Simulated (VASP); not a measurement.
OSZICAR of a VASP run on BaF2 (fluorite):

### OSZICAR
```
       N       E                     dE             d eps       ncg     rms          rms(c)
DAV:   1     0.169054613696E+03    0.16905E+03   -0.14244E+04   960   0.157E+03
DAV:   2    -0.118846933728E+02   -0.18094E+03   -0.17757E+03  1248   0.307E+02
DAV:   3    -0.188067322906E+02   -0.69220E+01   -0.69152E+01  1296   0.689E+01
DAV:   4    -0.189149391114E+02   -0.10821E+00   -0.10819E+00  1264   0.719E+00
DAV:   5    -0.189186430609E+02   -0.37039E-02   -0.37039E-02  1296   0.909E-01    0.846E+00
DAV:   6    -0.171094786223E+02    0.18092E+01   -0.10103E+01   960   0.247E+01    0.420E+00
DAV:   7    -0.171032625506E+02    0.62161E-02   -0.36562E-01  1208   0.558E+00    0.210E+00
DAV:   8    -0.171209396950E+02   -0.17677E-01   -0.59986E-02  1096   0.303E+00    0.278E-01
DAV:   9    -0.171298935479E+02   -0.89539E-02   -0.14458E-02  1144   0.891E-01    0.151E-01
DAV:  10    -0.171325707951E+02   -0.26772E-02   -0.39770E-03   984   0.470E-01    0.435E-02
DAV:  11    -0.171325635552E+02    0.72399E-05   -0.42711E-04  1312   0.163E-01    0.221E-02
DAV:  12    -0.171325805445E+02   -0.16989E-04   -0.82146E-05   960   0.687E-02    0.284E-03
DAV:  13    -0.171325810772E+02   -0.53271E-06   -0.18994E-06  1320   0.107E-02    0.238E-03
DAV:  14    -0.171325814803E+02   -0.40310E-06   -0.11613E-07   880   0.303E-03    0.429E-04
DAV:  15    -0.171325815774E+02   -0.97093E-07   -0.60929E-08   816   0.207E-03
   1 F= -.17132582E+02 E0= -.17132582E+02  d E =-.966853E-14
```

Task: Which electronic solver shows in the log?

Result: It is blocked Davidson (ALGO = Normal, or the opening steps of other solvers). The INCAR had ALGO = Normal.

Task: Can the final energy be trusted as converged?

Result: The run converged. It stopped with EDIFF = 1E-7, NELM = 100 (PBE GGA, plane waves, VASP's PBE PAW potentials (set 64)).

The compound is BaF2 in the fluorite structure. This cell was strained or had an atom moved on purpose.
